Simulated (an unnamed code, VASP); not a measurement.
# Cross-check of GeCl (Cl-GeGe-Cl chair, 1 layer) between VASP and the unnamed code, part 2 of 2

Wanted: the spread between two codes on one cell, functional and k mesh. Of the first pair: The structure shown is the start of the unnamed-code relaxation below; VASP solves that cell, so the two are compared at the walk's first step.

VASP 6.6.1 and the unnamed code.

So far: The structure; the unnamed code: relaxation, PBE; VASP: single point, PBE, start cell, pair 1.

## 3. VASP: single point, PBE, start cell, pair 1 (continued)

Level of this step: PBE; plane waves and PAW (Cl, Ge_d) (VASP).

Numbers of over 12 decimals in the logs are rounded to 6 here.

OUTCAR, selected parts (step 3):

```text
ion  position               nearest neighbor table
   1  0.667  0.333  0.382-   3 2.22
   2  0.333  0.667  0.618-   4 2.22
   3  0.667  0.333  0.482-   1 2.22   4 2.42   4 2.42   4 2.42
   4  0.333  0.667  0.518-   2 2.22   3 2.42   3 2.42   3 2.42

  LATTYP: Found a hexagonal cell.
 ALAT       =     3.9600000000
 C/A-ratio  =     5.6161616162

 Subroutine GETGRP returns: Found 12 space group operations
 (whereof 12 operations were pure point group operations)

The static configuration has the point symmetry D_3d.

 Found     19 irreducible k-points:

   k-points           NKPTS =     19   k-points in BZ     NKDIM =     19   number of bands    NBANDS=     27

   dimension x,y,z NGX =    28 NGY =   28 NGZ =  150
   dimension x,y,z NGXF=    56 NGYF=   56 NGZF=  300

   ENCUT  =  410.0 eV  30.13 Ry    5.49 a.u.   6.54  6.54 36.72*2*pi/ulx,y,z

   NELECT =      42.0000    total number of electrons

 k-points in reciprocal lattice and weights: Automatic mesh
   0.00000000  0.00000000  0.00000000       0.007
   0.08333333  0.00000000  0.00000000       0.042
   0.16666667  0.00000000  0.00000000       0.042
   0.25000000 -0.00000000  0.00000000       0.042
   0.33333333 -0.00000000  0.00000000       0.042
   0.41666667 -0.00000000  0.00000000       0.042
   0.50000000 -0.00000000  0.00000000       0.021
   0.08333333  0.08333333  0.00000000       0.042
   0.16666667  0.08333333  0.00000000       0.083
[...]
0.33333333  0.25000000  0.00000000       0.083
   0.33333333  0.33333333  0.00000000       0.014

 dipolmoment           0.000000      0.000000     -0.000000 electrons x Angstroem

 average (electrostatic) potential at core
       1 -98.6290       2 -98.6290       3 -82.5318       4 -82.5318

 E-fermi :  -2.6604

 k-point     1 :       0.0000    0.0000    0.0000
  band No.  band energies     occupation
    ...
     17      -5.5544      2.00000
     18      -5.2793      2.00000
     19      -5.2793      2.00000
     20      -3.1617      1.99991
     21      -3.1617      1.99991
     22      -2.2031      0.00021
     23      -1.8090      0.00000
     24       0.7396      0.00000
     25       0.7396      0.00000
     26       2.0797      0.00000
    ...

 k-point     2 :       0.0833    0.0000    0.0000
  band No.  band energies     occupation
    ...
     17      -5.6027      2.00000
     18      -5.3627      2.00000
     19      -5.2942      2.00000
     20      -3.9425      2.00000
     21      -3.2951      1.99999
     22      -1.8181      0.00000
     23      -1.3230      0.00000
     24       0.6834      0.00000
     25       1.0245      0.00000
     26       2.1731      0.00000
    ...

 k-point     3 :       0.1667    0.0000    0.0000
  band No.  band energies     occupation
    ...
     17      -5.7331      2.00000
     18      -5.5764      2.00000
     19      -5.3367      2.00000
     20      -4.7674      2.00000
     21      -3.5869      2.00000
     22      -1.6339      0.00000
     23      -0.8409      0.00000
     24       1.1382      0.00000
     25       1.7368      0.00000
     26       2.3501      0.00000
    ...

  Total        2.9113179      2.9113186     -3.4478624      0.0000000      0.0000000     -0.0000000
  in kB       15.4434518     15.4434554    -18.2896197      0.0000000      0.0000000     -0.0000000
  external PRESSURE =       4.1990958 kB  Pullay stress =       0.0000000 kB

  energy-cutoff  :      410.00
  volume of cell :      302.03
      direct lattice vectors                 reciprocal lattice vectors
     3.960000000  0.000000000  0.000000000     0.252525253  0.145795505  0.000000000
    -1.980000000  3.429461000  0.000000000     0.000000000  0.291591011  0.000000000
     0.000000000  0.000000000 22.240000000     0.000000000  0.000000000  0.044964029

 POSITION                                       TOTAL-FORCE (eV/Angst)
 -----------------------------------------------------------------------------------
      1.98000      1.14315      8.50000         0.000000      0.000000      0.695468
     -0.00000      2.28631     13.74000        -0.000000     -0.000000     -0.695468
      1.98000      1.14315     10.72000        -0.000000      0.000000     -0.433024
     -0.00000      2.28631     11.52000         0.000000     -0.000000      0.433024
 -----------------------------------------------------------------------------------
    total drift:                                0.000000      0.000000      0.000000

  FREE ENERGIE OF THE ION-ELECTRON SYSTEM (eV)
  ---------------------------------------------------
  free  energy   TOTEN  =       -14.7085368390 eV

  energy  without entropy=      -14.7085352286  energy(sigma->0) =      -14.70853603

 vacuum level on the upper side and lower side of the slab         2.804         2.804

 total charge
# of ion       s       p       d       tot
------------------------------------------
    1        1.609   3.467   0.000   5.076
    2        1.609   3.467   0.000   5.076
    3        1.125   1.224  10.063  12.412
    4        1.125   1.224  10.063  12.412
--------------------------------------------------
tot          5.468   9.382  20.126  34.976

[... 3 further parts left out ...]
```

## 4. Comparison

Known differences besides the potentials themselves: the cutoff is 420 eV in the unnamed code and 410 eV in VASP. Total energies have different zeros and are not compared.

Forces (eV/Å; atoms numbered as in POSCAR):

```csv
atom,"unnamed code x, y, z","VASP x, y, z"
Cl1,"0.000, 0.000, 0.666","0.000, 0.000, 0.695"
Cl2,"0.000, 0.000, -0.666","0.000, 0.000, -0.695"
Ge3,"0.000, 0.000, -0.416","0.000, 0.000, -0.433"
Ge4,"0.000, 0.000, 0.416","0.000, 0.000, 0.433"
```

The forces differ by 14 meV/Å r.m.s., which is 4.1 % of the r.m.s. force of 0.334 eV/Å (both taken over all components). Where the cell holds vacuum, a pressure given here is an average over it and none of the material.

## 5. The unnamed code: relaxation, PBE

This run makes the geometry at which the two programs are then compared.

The structure compared here is the end of the unnamed-code relaxation.

This is the run of step 2 again, met here at its other cell.

## 6. VASP: single point, PBE, cell relaxed in part, pair 2

The same cell, functional, mesh and smearing now go to VASP, with its own data sets.

INCAR reads:

```
SYSTEM = GeCl
PREC = Accurate
ENCUT = 500
EDIFF = 1E-06
NELM = 120
ISMEAR = -1
SIGMA = 0.05
LREAL = .FALSE.
ALGO = Normal
GGA = PE
NBANDS = 27
LORBIT = 11
LWAVE = .FALSE.
LCHARG = .FALSE.
ISIF = 2
LDIPOL = .TRUE.
IDIPOL = 3
DIPOL = 0.5 0.5 0.5
LVHAR = .TRUE.
LASPH = .TRUE.
GGA_COMPAT = .FALSE.
NELMDL = -8
```

POSCAR reads:

```
GeCl
1.0
    4.2199306476      0.0000000000      0.0000000000
   -2.1099653238      3.6545671430      0.0000000000
    0.0000000000      0.0000000000     22.2400000000
Cl Ge
2 2
Direct
    0.6666666667      0.3333333333      0.3864774697
    0.3333333333      0.6666666667      0.6135225394
    0.6666666667      0.3333333333      0.4847421102
    0.3333333333      0.6666666667      0.5152578807
```

KPOINTS reads:

```
Automatic mesh
0
Gamma
12 12 1
0 0 0
```

PAW data sets: Cl and Ge_d (PBE family, release 64).

The run is started by

```
> mpirun -np 1 vasp_std
```

What it wrote:

```text
[... set-up lines as in an earlier step ...]
 entering main loop
       N       E                     dE             d eps       ncg     rms          rms(c)
DAV:   1     0.360255118057E+03    0.36026E+03   -0.19356E+04  1168   0.172E+03
DAV:   2     0.470239313229E+02   -0.31323E+03   -0.30505E+03  1248   0.359E+02
DAV:   3    -0.125743729916E+02   -0.59598E+02   -0.58752E+02  1452   0.158E+02
DAV:   4    -0.151747629848E+02   -0.26004E+01   -0.25886E+01  1265   0.410E+01
[...]
DAV:  22    -0.149301381509E+02   -0.22300E-05   -0.61138E-08   926   0.171E-03    0.373E-04
DAV:  23    -0.149301399575E+02   -0.18066E-05   -0.72793E-08   934   0.140E-03    0.328E-04
DAV:  24    -0.149301400402E+02   -0.82645E-07   -0.75090E-09   683   0.730E-04
   1 F= -.14930140E+02 E0= -.14929148E+02  d E =-.198479E-02
```

Hardware: 1 MPI rank of Intel Xeon Platinum 8375C at 2.90GHz (Ice Lake), shared host.

Parts of OUTCAR (step 6):

```text
  Total       -0.0338140     -0.0338140     -0.2277557     -0.0000000     -0.0000000     -0.0000000
  in kB       -0.1579542     -0.1579542     -1.0639071     -0.0000000     -0.0000000     -0.0000000
  external PRESSURE =      -0.4599385 kB  Pullay stress =       0.0000000 kB

 POSITION                                       TOTAL-FORCE (eV/Angst)
 -----------------------------------------------------------------------------------
      2.10997      1.21819      8.59526         0.000000     -0.000000      0.037942
     -0.00000      2.43638     13.64474        -0.000000      0.000000     -0.037942
      2.10997      1.21819     10.78066         0.000000      0.000000     -0.033598
     -0.00000      2.43638     11.45934        -0.000000     -0.000000      0.033598
 -----------------------------------------------------------------------------------
    total drift:                               -0.000000     -0.000000      0.000003

  FREE ENERGIE OF THE ION-ELECTRON SYSTEM (eV)
  ---------------------------------------------------
  free  energy   TOTEN  =       -14.9301400402 eV

  energy  without entropy=      -14.9281552538  energy(sigma->0) =      -14.92914765

[... 1 part as in an earlier step ...]

[... 2 further parts left out ...]
[key lines of the parts left out:]
E-fermi :  -3.6580
```

## 7. Differences

What differs besides the data sets and the points named for the pairs above, as far as they apply: the cutoff is 420 eV in the unnamed code and 500 eV in VASP; the unnamed code's pressure holds a Pulay correction, VASP's none. Total energies have different zeros and are not compared.

The two programs side by side:

```
                                   quantity  unnamed  VASP  difference
                             pressure (GPa)    0.01  -0.05       +0.06
 work function, lower of the two faces (eV)    6.19   6.17       +0.01
work function, higher of the two faces (eV)    6.19   6.17       +0.01
```

Forces (eV/Å; atoms numbered as in POSCAR):

| atom | unnamed code x, y, z | VASP x, y, z |
| --- | --- | --- |
| Cl1 | 0.000, 0.000, 0.002 | 0.000, 0.000, 0.038 |
| Cl2 | 0.000, 0.000, -0.002 | 0.000, 0.000, -0.038 |
| Ge3 | 0.000, 0.000, -0.001 | 0.000, 0.000, -0.034 |
| Ge4 | 0.000, 0.000, 0.001 | 0.000, 0.000, 0.034 |

The forces differ by 20 meV/Å r.m.s., where the r.m.s. force is 0.001 eV/Å in the unnamed code and 0.021 eV/Å in VASP: the atoms lie near their places of rest in the unnamed code, so a percentage would say little (all taken over all components). Where the cell holds vacuum, a pressure given here is an average over it and none of the material.

## 8. Summary of results

```
r.m.s. force difference (single point, PBE, start cell, pair 1)           : 4.1 % of the r.m.s. force
r.m.s. force difference (single point, PBE, cell relaxed in part, pair 2) : 20 meV/Å
```

In words: The r.m.s. force difference is 20 meV/Å (single point, PBE, cell relaxed in part, pair 2), beyond the 12 meV/Å picked in this series as the mark of a large difference. What causes the difference of the single point, PBE, start cell, pair 1 pair stays open here. What causes the difference of the single point, PBE, cell relaxed in part, pair 2 pair stays open here. Such differences can come from data sets, numerical settings and the points named under the comparisons, not from the functional's error against experiment.

[Lines on the potential files, build, host, timing and source positions are cut from VASP's logs without a mark.]

[Logs are printed without paths, hosts, clocks, repeated set-up lines and the standing remarks that a program may print on its own settings, such as how far it seeks lower states.]

[Hosts, paths, dates, database ids (printed as entryN), source tags and the programs' standing remarks are cut or masked in the printed files.]

[VASP runs that did not converge can be left out without a line of their own.]
